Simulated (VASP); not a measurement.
Calculation: LDA (Ceperley-Alder, Perdew-Zunger), VASP's LDA PAW potentials (set 64) (plane waves; VASP).

Input for VASP

**INCAR**
```
# general
SYSTEM   =  Zn
PREC     =  Accurate
ENCUT    =  520
LREAL    =  F
LASPH    =  T

# electronic loop
EDIFF    =  1E-7
NELM     =  100
ALGO     =  Normal
LMAXMIX  =  4

# smearing
ISMEAR   =  1
SIGMA    =  0.1

# ions
IBRION   =  2
NSW      =  30
ISIF     =  4
EDIFFG   =  -0.01

# output
LWAVE    =  F
LCHARG   =  F
```

### KPOINTS
```
Automatic mesh
0
Gamma
16 16 8
0 0 0
```

POSCAR:
```
Zn
1.0
  1.3294351230  -2.3026495855   0.0000000000
  1.3294351230   2.3026495855   0.0000000000
  0.0000000000   0.0000000000   4.6784355968
Zn
2
direct
  0.3333330000   0.6666670000   0.2500000000
  0.6666670000   0.3333330000   0.7500000000
```

POTCAR, in this order: Zn (LDA.64 set). Program: vasp_std.

Output

OSZICAR:
```
       N       E                     dE             d eps       ncg     rms          rms(c)
DAV:   1     0.953709679276E+02    0.95371E+02   -0.12900E+04  4928   0.244E+03
DAV:   2    -0.125601139229E+01   -0.96627E+02   -0.95015E+02  4896   0.303E+02
DAV:   3    -0.400487280149E+01   -0.27489E+01   -0.27441E+01  5904   0.634E+01
DAV:   4    -0.401302443929E+01   -0.81516E-02   -0.81512E-02  5880   0.343E+00
DAV:   5    -0.401303692633E+01   -0.12487E-04   -0.12487E-04  5680   0.111E-01    0.456E+00
DAV:   6    -0.375519153698E+01    0.25785E+00   -0.11984E+00  4984   0.250E+01    0.333E+00
DAV:   7    -0.373659231335E+01    0.18599E-01   -0.43806E-02  6056   0.402E+00    0.170E+00
DAV:   8    -0.372779055988E+01    0.88018E-02   -0.29461E-03  6784   0.808E-01    0.486E-02
DAV:   9    -0.372775381285E+01    0.36747E-04   -0.23515E-04  6400   0.218E-01    0.287E-02
DAV:  10    -0.372775756027E+01   -0.37474E-05   -0.17378E-05  5384   0.398E-02    0.262E-03
DAV:  11    -0.372775753252E+01    0.27747E-07   -0.76045E-07  5888   0.148E-02
   1 F= -.37277575E+01 E0= -.37278356E+01  d E =-.372776E+01
       N       E                     dE             d eps       ncg     rms          rms(c)
DAV:   1    -0.379616083246E+01   -0.68403E-01   -0.12145E+00  5544   0.107E+01    0.149E+00
DAV:   2    -0.375805563556E+01    0.38105E-01   -0.39842E-02  5200   0.384E+00    0.899E-01
DAV:   3    -0.373750843921E+01    0.20547E-01   -0.26679E-02  6704   0.300E+00    0.990E-02
DAV:   4    -0.373773483312E+01   -0.22639E-03   -0.31185E-03  5104   0.659E-01    0.635E-02
DAV:   5    -0.373772328336E+01    0.11550E-04   -0.40232E-05  5688   0.127E-01    0.812E-03
DAV:   6    -0.373772131983E+01    0.19635E-05   -0.31692E-06  6488   0.273E-02    0.151E-03
DAV:   7    -0.373772134585E+01   -0.26023E-07   -0.33362E-07  5176   0.710E-03
   2 F= -.37377213E+01 E0= -.37375976E+01  d E =-.996381E-02
       N       E                     dE             d eps       ncg     rms          rms(c)
DAV:   1    -0.428861298894E+01   -0.55089E+00   -0.10977E+01  5696   0.322E+01    0.448E+00
DAV:   2    -0.393073232645E+01    0.35788E+00   -0.41037E-01  5120   0.103E+01    0.268E+00
DAV:   3    -0.374184624176E+01    0.18889E+00   -0.27118E-01  6264   0.776E+00    0.350E-01
DAV:   4    -0.374343322631E+01   -0.15870E-02   -0.23526E-02  5112   0.176E+00    0.234E-01
DAV:   5    -0.374320532746E+01    0.22790E-03   -0.71640E-04  5416   0.297E-01    0.400E-02
DAV:   6    -0.374315899703E+01    0.46330E-04   -0.60470E-05  6384   0.139E-01    0.374E-03
DAV:   7    -0.374315972358E+01   -0.72655E-06   -0.69267E-06  5400   0.310E-02    0.244E-03
DAV:   8    -0.374315969797E+01    0.25604E-07   -0.70750E-08  3328   0.584E-03
   3 F= -.37431597E+01 E0= -.37431703E+01  d E =-.154022E-01
       N       E                     dE             d eps       ncg     rms          rms(c)
DAV:   1    -0.384846031908E+01   -0.10530E+00   -0.20547E+00  5632   0.139E+01    0.194E+00
DAV:   2    -0.378281278331E+01    0.65648E-01   -0.62096E-02  5264   0.462E+00    0.116E+00
DAV:   3    -0.374802751746E+01    0.34785E-01   -0.46169E-02  6600   0.381E+00    0.132E-01
DAV:   4    -0.374842898943E+01   -0.40147E-03   -0.57417E-03  5104   0.921E-01    0.807E-02
DAV:   5    -0.374841133373E+01    0.17656E-04   -0.64998E-05  5808   0.198E-01    0.106E-02
DAV:   6    -0.374840968317E+01    0.16506E-05   -0.55495E-06  5976   0.433E-02    0.278E-03
DAV:   7    -0.374840970275E+01   -0.19576E-07   -0.90380E-07  5608   0.155E-02
   4 F= -.37484097E+01 E0= -.37484915E+01  d E =-.206522E-01
```

OUTCAR:
```
------------------------ aborting loop because EDIFF is reached ----------------------------------------
  FORCE on cell =-STRESS in cart. coord.  units (eV):
  Direction    XX          YY          ZZ          XY          YZ          ZX
  --------------------------------------------------------------------------------------
  Total       -0.8002948     -0.8002951     -0.7898786      0.0000000     -0.0000000      0.0000000
  in kB      -44.7646243    -44.7646376    -44.1819931      0.0000000     -0.0000000      0.0000000
  external PRESSURE =     -44.5704183 kB  Pullay stress =       0.0000000 kB
  volume of cell :       28.64
      direct lattice vectors                 reciprocal lattice vectors
     1.305741498 -2.261610953  0.000000000     0.382924186 -0.221081349 -0.000000000
     1.305741498  2.261610953 -0.000000000     0.382924186  0.221081349 -0.000000000
     0.000000000  0.000000000  4.849763393    -0.000000000  0.000000000  0.206195626
 POSITION                                       TOTAL-FORCE (eV/Angst)
 -----------------------------------------------------------------------------------
      1.30574      0.75387      1.21244         0.000000      0.000000     -0.000000
      1.30574     -0.75387      3.63732        -0.000000     -0.000000      0.000000
 -----------------------------------------------------------------------------------
    total drift:                               -0.000000      0.000069      0.000003
  FREE ENERGIE OF THE ION-ELECTRON SYSTEM (eV)
  ---------------------------------------------------
  free  energy   TOTEN  =        -3.7484097027 eV

  energy  without entropy=       -3.7486551638  energy(sigma->0) =       -3.74849152

 reached required accuracy - stopping structural energy minimisation
```
(Selected blocks of OUTCAR.)

**CONTCAR**
```
Zn
   1.00000000000000
     1.3057414976257560   -2.2616109527490393    0.0000000000000000
     1.3057414976257560    2.2616109527490393   -0.0000000000000000
     0.0000000000000000    0.0000000000000000    4.8497633928912718
  Zn
     2
Direct
     0.3333330000000032    0.6666669999999968    0.2500000000000000
     0.6666669999999968    0.3333330000000032    0.7500000000000000
```

### OUTCAR
```
 val. band max:        3.2562007586   @ k =   0.3750   0.2500   0.5000

 cond. band min:       3.3992983264   @ k =   0.3750   0.0625   0.0000


 Fermi energy:         3.3766131647

 k-point     1 :       0.0000    0.0000    0.0000
  band No.  band energies     occupation
      1      -7.5681      2.00000
      2      -5.6373      2.00000
      3      -4.8556      2.00000
      4      -4.5980      2.00000
      5      -4.5980      2.00000
      6      -4.5418      2.00000
      7      -4.5418      2.00000
      8      -4.1718      2.00000
      9      -4.1718      2.00000
     10      -3.9382      2.00000
     11      -3.9382      2.00000
     12      -0.5862      2.00000
     13       0.2728      2.00000
     14      17.3987      0.00000
     15      21.4168      0.00000
     16      21.4168      0.00000

 k-point     2 :       0.0625    0.0000    0.0000
  band No.  band energies     occupation
      1      -7.4472      2.00000
      2      -5.5818      2.00000
      3      -4.8423      2.00000
      4      -4.6108      2.00000
      5      -4.5676      2.00000
      6      -4.5560      2.00000
      7      -4.5129      2.00000
      8      -4.1994      2.00000
      9      -4.1839      2.00000
     10      -4.0156      2.00000
     11      -3.9367      2.00000
     12      -0.3842      2.00000
     13       0.3327      2.00000
     14      17.5303      0.00000
     15      19.2748      0.00000
     16      20.3019      0.00000

 k-point     3 :       0.1250    0.0000    0.0000
  band No.  band energies     occupation
      1      -7.0906      2.00000
      2      -5.4341      2.00000
      3      -4.8150      2.00000
      4      -4.6386      2.00000
      5      -4.5788      2.00000
      6      -4.4801      2.00000
      7      -4.4299      2.00000
      8      -4.3107      2.00000
      9      -4.2167      2.00000
     10      -4.1648      2.00000
     11      -3.9340      2.00000
     12       0.1699      2.00000
     13       0.5236      2.00000
...
```

The crystal is Zn in the hcp structure, a metal: the "val. band max" and "cond. band min" lines give only the levels of the k-mesh next to the Fermi energy, not the edges of a gap. This cell is one point of a volume scan, at 1.06 of the reference volume. Symmetry was kept, so distortions that lower it aren't found.
